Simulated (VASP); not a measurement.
The input files of a VASP run:

### INCAR
```
SYSTEM = SnO
PREC = Accurate
ENCUT = 520
EDIFF = 1E-6
NELM = 100
ALGO = Normal
LREAL = .FALSE.
LASPH = .TRUE.
ISMEAR = 0
SIGMA = 0.05
GGA = PE
LMAXMIX = 4
LWAVE = .FALSE.
LCHARG = .FALSE.
ISIF = 2
IBRION = 0
NSW = 3
TEBEG = 300
```

POSCAR:
```
SnO
1
    3.8000000000     0.0000000000     0.0000000000
    0.0000000000     3.8000000000     0.0000000000
    0.0000000000     0.0000000000     4.8400000000
Sn O
2 2
Direct
  0.5000000000   0.0000000000   0.7620000000
  0.0000000000   0.5000000000   0.2380000000
  0.5000000000   0.5000000000   0.0000000000
  0.0000000000   0.0000000000   0.0000000000
```

**KPOINTS**
```
Automatic mesh
0
Gamma
5 5 4
0 0 0
```

POTCAR, in this order: Sn_d O (PBE.64 set). Program: vasp_std.

Output

### standard output
```
 POSCAR found type information on POSCAR SnO
 POSCAR found :  2 types and       4 ions
 Reading from existing POTCAR

 -----------------------------------------------------------------------------
|                                                                             |
|     EEEEEEE  RRRRRR   RRRRRR   OOOOOOO  RRRRRR      ###     ###     ###     |
|     E        R     R  R     R  O     O  R     R     ###     ###     ###     |
|     E        R     R  R     R  O     O  R     R     ###     ###     ###     |
|     EEEEE    RRRRRR   RRRRRR   O     O  RRRRRR       #       #       #      |
|     E        R   R    R   R    O     O  R   R                               |
|     E        R    R   R    R   O     O  R    R      ###     ###     ###     |
|     EEEEEEE  R     R  R     R  OOOOOOO  R     R     ###     ###     ###     |
|                                                                             |
|     Fatal error! IBRION=0, but no entry for POTIM on file INCAR. MUST       |
|     be specified!                                                           |
|                                                                             |
|       ---->  I REFUSE TO CONTINUE WITH THIS SICK JOB ... BYE!!! <----       |
|                                                                             |
 -----------------------------------------------------------------------------
```

Task: From input and log, find the fault in this run and mend it.

Result: The cause: molecular dynamics (IBRION = 0) was asked for without POTIM. VASP stops with an error: Fatal error! IBRION=0, but no entry for POTIM on file INCAR. MUST be specified! ----> I REFUSE TO CONTINUE WITH THIS SICK JOB ... BYE!!! <---- To mend it, set POTIM to the time step in fs (1 to 2 fs suits most solids). The plain static run on this cell (PBE GGA, plane waves, VASP's PBE PAW potentials (set 64)) converges, and its OSZICAR ends with
```
   1 F= -.22664229E+02 E0= -.22664229E+02  d E =-.136118E-11
```

The compound is SnO in the litharge structure. The cell was not relaxed at this level.
